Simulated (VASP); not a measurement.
# NiPt: structure and properties in VASP, part 2 of 8

Aim: relax NiPt, then compute properties on the relaxed cell. Left out of this account: 1 further run (relaxation: it shows nothing beyond the runs told). The start is a computed cell from the Materials Project.

VASP 6.6.1, plane waves and PAW; the level of theory is named at each step.

So far, largest spin moment in the PAW sphere (μB): step 2 (magnetic order: ferromagnetic) 0.782.

**3. Magnetic order: antiferromagnetic, q = (0, 0, 1/2)**

This step: PBEsol, spin-polarised from an antiferromagnetic start; plane waves and PAW (Ni, Pt) (VASP 6.6.1).

System of this step: NiPt. It takes space group P4/mmm (No. 123, tetragonal). Conventional cell: a = 2.710 Å, b = 2.710 Å, c = 3.578 Å, α = 90.00°, β = 90.00°, γ = 90.00°. Nearest to Ni lie 8 Pt at 2.62 Å and 4 Ni at 2.71 Å. Pt has 8 Ni at 2.62 Å and 4 Pt at 2.71 Å nearest. Farther neighbours are not listed.

Next, a pattern with opposite moments, which needs a doubled cell; q is given in the reciprocal vectors of the primitive cell.

INCAR reads:

```
SYSTEM = NiPt
PREC = Accurate
ENCUT = 400
EDIFF = 1E-06
NELM = 100
ISMEAR = 1
SIGMA = 0.2
LREAL = .FALSE.
ALGO = Normal
GGA = PS
NBANDS = 28
ISPIN = 2
MAGMOM = 1 -1 0 0
LASPH = .TRUE.
LMAXMIX = 4
LORBIT = 11
LWAVE = .FALSE.
LCHARG = .FALSE.
KPAR = 4
ISIF = 2
```

POSCAR reads:

```
NiPt
1.0
    2.7099397941      0.0000000000      0.0000000000
    0.0000000000      2.7099397941      0.0000000000
    0.0000000000      0.0000000000      7.1566400000
Ni Pt
2 2
Direct
    0.5000000000      0.5000000000      0.2500000000
    0.5000000000      0.5000000000      0.7500000000
    0.0000000000      0.0000000000      0.0000000000
    0.0000000000      0.0000000000      0.5000000000
```

KPOINTS reads:

```
Automatic mesh
0
Gamma
8 8 3
0 0 0
```

PAW data sets: Ni and Pt (PBE family, release 64).

On the command line:

```
> mpirun -np 4 vasp_std
```

The log of the run:

```text
[banner, memory and clock lines left out]
running    4 mpi-ranks, on    1 nodes
 distrk:  each k-point on    1 cores,    4 groups
 distr:  one band on    1 cores,    1 groups

 POSCAR found type information on POSCAR NiPt
 POSCAR found :  2 types and       4 ions
 [... a notice as in an earlier step ...]

 LDA part: xc-table for (Slater+PW92), standard interpolation
 POSCAR, INCAR and KPOINTS ok, starting setup
 FFT: planning ... GRIDC
 FFT: planning ... GRID_SOFT
 FFT: planning ... GRID
 WAVECAR not read
 entering main loop
       N       E                     dE             d eps       ncg     rms          rms(c)
DAV:   1     0.259391639288E+03    0.25939E+03   -0.15858E+04  3432   0.144E+03
DAV:   2    -0.117724411732E+02   -0.27116E+03   -0.25483E+03  3484   0.326E+02
DAV:   3    -0.293688010379E+02   -0.17596E+02   -0.16900E+02  3756   0.968E+01
DAV:   4    -0.297087649309E+02   -0.33996E+00   -0.33830E+00  3732   0.128E+01
DAV:   5    -0.297188266508E+02   -0.10062E-01   -0.10061E-01  3972   0.228E+00    0.241E+01
DAV:   6    -0.331327045981E+02   -0.34139E+01   -0.41038E+01  3720   0.117E+02    0.290E+01
DAV:   7    -0.266060311950E+02    0.65267E+01   -0.19787E+01  4156   0.112E+02    0.925E+00
DAV:   8    -0.264708861628E+02    0.13515E+00   -0.16445E+00  4320   0.136E+01    0.258E+00
DAV:   9    -0.264633810541E+02    0.75051E-02   -0.98328E-02  5128   0.314E+00    0.102E+00
DAV:  10    -0.264644100548E+02   -0.10290E-02   -0.19201E-02  4340   0.273E+00    0.714E-01
DAV:  11    -0.264649683645E+02   -0.55831E-03   -0.12643E-02  5116   0.120E+00    0.297E-01
DAV:  12    -0.264658535505E+02   -0.88519E-03   -0.49876E-03  5164   0.779E-01    0.262E-01
DAV:  13    -0.264662440119E+02   -0.39046E-03   -0.23829E-03  5084   0.628E-01    0.141E-01
DAV:  14    -0.264666085013E+02   -0.36449E-03   -0.23264E-03  5236   0.568E-01    0.153E-01
DAV:  15    -0.264667619538E+02   -0.15345E-03   -0.88680E-04  5152   0.322E-01    0.128E-01
DAV:  16    -0.264670365634E+02   -0.27461E-03   -0.10282E-02  4332   0.124E+00    0.592E-02
DAV:  17    -0.264671542139E+02   -0.11765E-03   -0.15648E-03  5152   0.401E-01    0.475E-02
DAV:  18    -0.264672199787E+02   -0.65765E-04   -0.39087E-03  4192   0.711E-01    0.288E-02
DAV:  19    -0.264672671098E+02   -0.47131E-04   -0.82604E-04  5160   0.283E-01    0.217E-02
DAV:  20    -0.264672871314E+02   -0.20022E-04   -0.13543E-03  4436   0.418E-01    0.160E-02
DAV:  21    -0.264672873247E+02   -0.19326E-06   -0.38626E-03  4784   0.700E-01    0.150E-02
DAV:  22    -0.264672994111E+02   -0.12086E-04   -0.19842E-03  5180   0.471E-01    0.114E-02
DAV:  23    -0.264673125209E+02   -0.13110E-04   -0.17041E-04  5124   0.125E-01    0.628E-03
DAV:  24    -0.264673162664E+02   -0.37455E-05   -0.27224E-04  4316   0.194E-01    0.348E-03
DAV:  25    -0.264673143399E+02    0.19265E-05   -0.41762E-04  4896   0.231E-01    0.475E-03
DAV:  26    -0.264673173651E+02   -0.30253E-05   -0.15123E-05  4360   0.442E-02    0.106E-03
DAV:  27    -0.264673173992E+02   -0.34065E-07   -0.14333E-05  1740   0.434E-02    0.632E-04
DAV:  28    -0.264673174686E+02   -0.69434E-07   -0.36691E-07  1736   0.734E-03
   1 F= -.26467317E+02 E0= -.26467584E+02  d E =0.800233E-03  mag=    -0.0000
```

The job ended after 18 s (4 MPI ranks of Intel Xeon 6975P-C (Granite Rapids), shared host; peak memory 0.72 GiB).

Parts of OUTCAR (step 3):

```text
  LATTYP: Found a simple tetragonal cell.
 ALAT       =     2.7099397941
 C/A-ratio  =     2.6408852387

The static configuration has the point symmetry D_4h.

 Found     30 irreducible k-points:

   k-points           NKPTS =     30   k-points in BZ     NKDIM =     30   number of bands    NBANDS=     28

   dimension x,y,z NGX =    18 NGY =   18 NGZ =   48
   dimension x,y,z NGXF=    36 NGYF=   36 NGZF=   96

   ENCUT  =  400.0 eV  29.40 Ry    5.42 a.u.   4.42  4.42 11.67*2*pi/ulx,y,z

   NELECT =      40.0000    total number of electrons

 E-fermi :  10.0196

 spin component 1
 k-point     1 :       0.0000    0.0000    0.0000
  band No.  band energies     occupation
    ...
     16       8.7481      1.00000
     17       8.7481      1.00000
     18       9.2825      1.00000
     19       9.3181      1.00000
     20       9.4641      1.00031
     21      10.1125      0.14982
     22      10.3228     -0.02691
     23      10.3228     -0.02691
     24      13.0908     -0.00000
     25      20.9955      0.00000
    ...

 k-point     2 :       0.1250    0.0000    0.0000
  band No.  band energies     occupation
    ...
     18       9.2656      1.00000
     19       9.4329      1.00013
     20       9.5137      1.00102
     21       9.6627      1.01504
     22       9.7989      1.03278
     23      10.2118     -0.02062
     24      14.4602      0.00000
     25      19.4390      0.00000
     26      21.3119      0.00000
     27      22.5370      0.00000
    ...

 k-point     3 :       0.2500    0.0000    0.0000
  band No.  band energies     occupation
    ...
     19       9.7409      1.03202
     20       9.8690      0.97698
     21       9.8801      0.95892
     22       9.8913      0.93775
     23       9.9520      0.76874
     24      16.3051      0.00000
     25      16.8975      0.00000
     26      20.2964      0.00000
     27      20.7268      0.00000
     28      21.1195      0.00000

 k-point     4 :       0.3750    0.0000    0.0000
  band No.  band energies     occupation
    ...
     15       8.2255      1.00000
     16       8.6550      1.00000
     17       8.8395      1.00000
     18       9.4044      1.00006
     19       9.9825      0.65403
     20      10.0530      0.36081
     21      10.1828      0.00595
     22      10.2044     -0.01535
     23      10.2571     -0.03524
     24      13.6727     -0.00000
    ...

  Total       -2.3720874     -2.3720874     -2.9973731      0.0000000      0.0000000      0.0000000
  in kB      -72.3124061    -72.3124061    -91.3740612      0.0000000      0.0000000      0.0000000
  external PRESSURE =     -78.6662911 kB  Pullay stress =       0.0000000 kB

  energy-cutoff  :      400.00
  volume of cell :       52.56
      direct lattice vectors                 reciprocal lattice vectors
     2.709939794  0.000000000  0.000000000     0.369011888  0.000000000  0.000000000
     0.000000000  2.709939794  0.000000000     0.000000000  0.369011888  0.000000000
     0.000000000  0.000000000  7.156640000     0.000000000  0.000000000  0.139730376

 POSITION                                       TOTAL-FORCE (eV/Angst)
 -----------------------------------------------------------------------------------
      1.35497      1.35497      1.78916        -0.000000      0.000000      0.000000
      1.35497      1.35497      5.36748        -0.000000      0.000000     -0.000000
      0.00000      0.00000      0.00000         0.000000      0.000000      0.000000
      0.00000      0.00000      3.57832         0.000000      0.000000      0.000000
 -----------------------------------------------------------------------------------
    total drift:                                0.000000      0.000000      0.000000

  FREE ENERGIE OF THE ION-ELECTRON SYSTEM (eV)
  ---------------------------------------------------
  free  energy   TOTEN  =       -26.4673174686 eV

  energy  without entropy=      -26.4681177021  energy(sigma->0) =      -26.46758421

 total charge
# of ion       s       p       d       tot
------------------------------------------
    1        0.438   0.465   8.323   9.226
    2        0.438   0.465   8.323   9.226
    3        0.695   0.644   8.016   9.354
    4        0.695   0.644   8.016   9.354
--------------------------------------------------
tot          2.265   2.218  32.677  37.159

 magnetization (x)
# of ion       s       p       d       tot
------------------------------------------
    1        0.000  -0.000   0.001   0.001
    2       -0.000   0.000  -0.001  -0.001
    3        0.000   0.000   0.000   0.000
    4        0.000   0.000   0.000   0.000
--------------------------------------------------
tot          0.000   0.000   0.000   0.000

[... 1 part as in an earlier step ...]

[... 6 further parts left out ...]
```

At this level the cell is under a tension of 7.9 GPa, so at these settings it is away from equilibrium.

Numbers from this step:

| Property | Result |
| --- | --- |
| SCF cycles | 28 |
| electrons | 40 |
| bands | 28 |
| irreducible k-points | 30 |
| free energy (TOTEN) | -26.47 eV |
| energy at zero smearing | -26.47 eV |
| Fermi energy | 10.02 eV |
| pressure | -7.867 GPa |

Spin moment in the PAW sphere by atom:

```
atom  spin moment in the PAW sphere (μB)
 Ni1                              0.0010
 Ni2                             -0.0010
 Pt3                              0.0000
 Pt4                              0.0000
```

The energy lies +13.6 meV an atom from the first pattern. The moments fall under 0.1 μB, and the mesh shows no gap.

**4. Magnetic order: antiferromagnetic, q = (1/2, 1/2, 1/2)**

Next, a pattern with opposite moments, which needs a doubled cell; q is given in the reciprocal vectors of the primitive cell.

INCAR is that of step 3.

POSCAR reads:

```
NiPt
1.0
    5.4198795882      0.0000000000      0.0000000000
    2.7099397941      2.7099397941      0.0000000000
    2.7099397941      0.0000000000      3.5783200000
Ni Pt
2 2
Direct
    0.7500000000      0.5000000000      0.5000000000
    0.2500000000      0.5000000000      0.5000000000
    0.0000000000      0.0000000000      0.0000000000
    0.5000000000      0.0000000000      0.0000000000
```

KPOINTS reads:

```
Automatic mesh
0
Gamma
8 8 8
0 0 0
```

On the command line:

```
> mpirun -np 4 vasp_std
```

The log of the run:

```text
[... set-up lines as in an earlier step ...]
 entering main loop
       N       E                     dE             d eps       ncg     rms          rms(c)
DAV:   1     0.253648301783E+03    0.25365E+03   -0.15779E+04  6792   0.143E+03
DAV:   2    -0.125757061956E+02   -0.26622E+03   -0.25133E+03  6844   0.323E+02
DAV:   3    -0.293571872980E+02   -0.16781E+02   -0.16116E+02  7328   0.951E+01
DAV:   4    -0.296744260665E+02   -0.31724E+00   -0.31641E+00  7284   0.125E+01
DAV:   5    -0.296838042428E+02   -0.93782E-02   -0.93770E-02  7664   0.220E+00    0.237E+01
DAV:   6    -0.322857183330E+02   -0.26019E+01   -0.36255E+01  7380   0.112E+02    0.267E+01
DAV:   7    -0.265766756998E+02    0.57090E+01   -0.16710E+01  8112   0.106E+02    0.829E+00
DAV:   8    -0.265134299057E+02    0.63246E-01   -0.13127E+00  7712   0.103E+01    0.320E+00
DAV:   9    -0.264880419415E+02    0.25388E-01   -0.87055E-02  9984   0.352E+00    0.104E+00
DAV:  10    -0.264854416906E+02    0.26003E-02   -0.11400E-02  9036   0.168E+00    0.439E-01
DAV:  11    -0.264853138655E+02    0.12783E-03   -0.32699E-03  9580   0.612E-01    0.213E-01
DAV:  12    -0.264853418017E+02   -0.27936E-04   -0.17578E-03 10084   0.565E-01    0.137E-01
DAV:  13    -0.264853660052E+02   -0.24203E-04   -0.27100E-04  9964   0.215E-01    0.722E-02
DAV:  14    -0.264854097047E+02   -0.43700E-04   -0.31716E-04 10568   0.247E-01    0.636E-02
DAV:  15    -0.264854294002E+02   -0.19695E-04   -0.98399E-05 10208   0.112E-01    0.526E-02
DAV:  16    -0.264854585892E+02   -0.29189E-04   -0.45669E-04  8176   0.276E-01    0.300E-02
DAV:  17    -0.264854724439E+02   -0.13855E-04   -0.27327E-04 10176   0.206E-01    0.139E-02
DAV:  18    -0.264854780887E+02   -0.56448E-05   -0.14253E-04 10288   0.138E-01    0.516E-03
DAV:  19    -0.264854795710E+02   -0.14822E-05   -0.11166E-05  5736   0.374E-02    0.327E-03
DAV:  20    -0.264854797481E+02   -0.17716E-06   -0.11773E-05  3604   0.396E-02    0.128E-03
DAV:  21    -0.264854800334E+02   -0.28527E-06   -0.17856E-06  4144   0.172E-02
   1 F= -.26485480E+02 E0= -.26484117E+02  d E =-.409005E-02  mag=    -0.0000
```

It took 29 s on 4 MPI ranks; peak memory 1 GiB.

Parts of OUTCAR (step 4):

```text
  LATTYP: Found a body centered tetragonal cell.
 ALAT       =     3.8324336100
 C/A-ratio  =     1.8673878606

The static configuration has the point symmetry D_4h.

 Found     59 irreducible k-points:

   k-points           NKPTS =     59   k-points in BZ     NKDIM =     59   number of bands    NBANDS=     28

   dimension x,y,z NGX =    36 NGY =   28 NGZ =   30
   dimension x,y,z NGXF=    72 NGYF=   56 NGZF=   60

   ENCUT  =  400.0 eV  29.40 Ry    5.42 a.u.   8.84  6.25  7.32*2*pi/ulx,y,z

   NELECT =      40.0000    total number of electrons

 E-fermi :  10.0606

 spin component 1
 k-point     1 :       0.0000    0.0000    0.0000
  band No.  band energies     occupation
    ...
     13       8.7325      1.00000
     14       8.7627      1.00000
     15       9.0134      1.00000
     16       9.3210      1.00000
     17       9.8455      1.03128
     18      10.1197      0.26157
     19      10.3438     -0.03116
     20      10.3438     -0.03116
     21      10.9163     -0.00000
     22      13.0940     -0.00000
    ...

 k-point     2 :       0.1250    0.0000    0.0000
  band No.  band energies     occupation
    ...
     15       9.0417      1.00000
     16       9.2988      1.00000
     17       9.6649      1.00857
     18       9.7949      1.03402
     19       9.9764      0.82371
     20      10.2878     -0.03409
     21      10.5598     -0.00118
     22      13.5909     -0.00000
     23      15.3012      0.00000
     24      16.9327      0.00000
    ...

 k-point     3 :       0.2500    0.0000    0.0000
  band No.  band energies     occupation
    ...
     16       9.1013      1.00000
     17       9.3047      1.00000
     18       9.6008      1.00271
     19       9.6619      1.00816
     20       9.8383      1.03315
     21      10.1745      0.09408
     22      12.8949     -0.00000
     23      14.2955      0.00000
     24      15.8829      0.00000
     25      17.7254      0.00000
    ...

 k-point     4 :       0.3750    0.0000    0.0000
  band No.  band energies     occupation
    ...
     17       9.2385      1.00000
     18       9.2895      1.00000
     19       9.4702      1.00012
     20       9.6124      1.00340
     21       9.9898      0.77970
     22      11.1601     -0.00000
     23      14.7132      0.00000
     24      15.2283      0.00000
     25      18.1730      0.00000
     26      19.3919      0.00000
    ...

  Total       -2.5040050     -2.5040050     -2.5014381      0.0000000      0.0000000      0.0000000
  in kB      -76.3338775    -76.3338775    -76.2556240      0.0000000      0.0000000      0.0000000
  external PRESSURE =     -76.3077930 kB  Pullay stress =       0.0000000 kB

  energy-cutoff  :      400.00
  volume of cell :       52.56
      direct lattice vectors                 reciprocal lattice vectors
     5.419879588  0.000000000  0.000000000     0.184505944 -0.184505944 -0.139730376
     2.709939794  2.709939794  0.000000000     0.000000000  0.369011888  0.000000000
     2.709939794  0.000000000  3.578320000     0.000000000  0.000000000  0.279460753

 POSITION                                       TOTAL-FORCE (eV/Angst)
 -----------------------------------------------------------------------------------
      6.77485      1.35497      1.78916         0.000000     -0.000000     -0.000000
      4.06491      1.35497      1.78916         0.000000     -0.000000      0.000000
      0.00000      0.00000      0.00000        -0.000000      0.000000     -0.000000
      2.70994      0.00000      0.00000        -0.000000      0.000000      0.000000
 -----------------------------------------------------------------------------------
    total drift:                                0.000000      0.000000      0.000000

  FREE ENERGIE OF THE ION-ELECTRON SYSTEM (eV)
  ---------------------------------------------------
  free  energy   TOTEN  =       -26.4854800334 eV

  energy  without entropy=      -26.4813899836  energy(sigma->0) =      -26.48411668

 total charge
# of ion       s       p       d       tot
------------------------------------------
    1        0.437   0.465   8.324   9.226
    2        0.437   0.465   8.324   9.226
    3        0.695   0.641   8.019   9.355
    4        0.695   0.641   8.019   9.355
--------------------------------------------------
tot          2.265   2.211  32.687  37.162

 magnetization (x)
# of ion       s       p       d       tot
------------------------------------------
    1        0.003  -0.000   0.262   0.265
    2       -0.003   0.000  -0.262  -0.265
    3        0.000   0.000   0.000   0.000
    4        0.000   0.000   0.000   0.000
--------------------------------------------------
tot          0.000   0.000   0.000   0.000

[... 1 part as in an earlier step ...]

[... 6 further parts left out ...]
```

At this level the cell is under a tension of 7.6 GPa, so at these settings it is away from equilibrium.

This step gave:

```
SCF cycles              : 21
irreducible k-points    : 59
free energy (TOTEN)     : -26.49 eV
energy at zero smearing : -26.48 eV
Fermi energy            : 10.06 eV
pressure                : -7.631 GPa
```

Spin moment in the PAW sphere by atom:

```
atom  spin moment in the PAW sphere (μB)
 Ni1                               0.265
 Ni2                              -0.265
 Pt3                               0.000
 Pt4                               0.000
```

The energy lies +9.5 meV an atom from the first pattern. The run ends antiferromagnetic with a largest moment of 0.27 μB, and the mesh shows no gap.

(Continued in part 3 of 8.)

[Lines on the potential files, build, host, timing and source positions are cut from VASP's logs without a mark.]

[Logs are printed without paths, hosts, clocks, repeated set-up lines and the standing remarks that a program may print on its own settings, such as how far it seeks lower states.]

[Hosts, paths, dates, database ids (printed as entryN), source tags and the programs' standing remarks are cut or masked in the printed files.]

[A measured line is paired with the nearest computed mode of its activity, which favours agreement.]

[In band tables of VASP the shares of atoms and orbitals are scaled to a sum of 1 inside the atoms' spheres.]
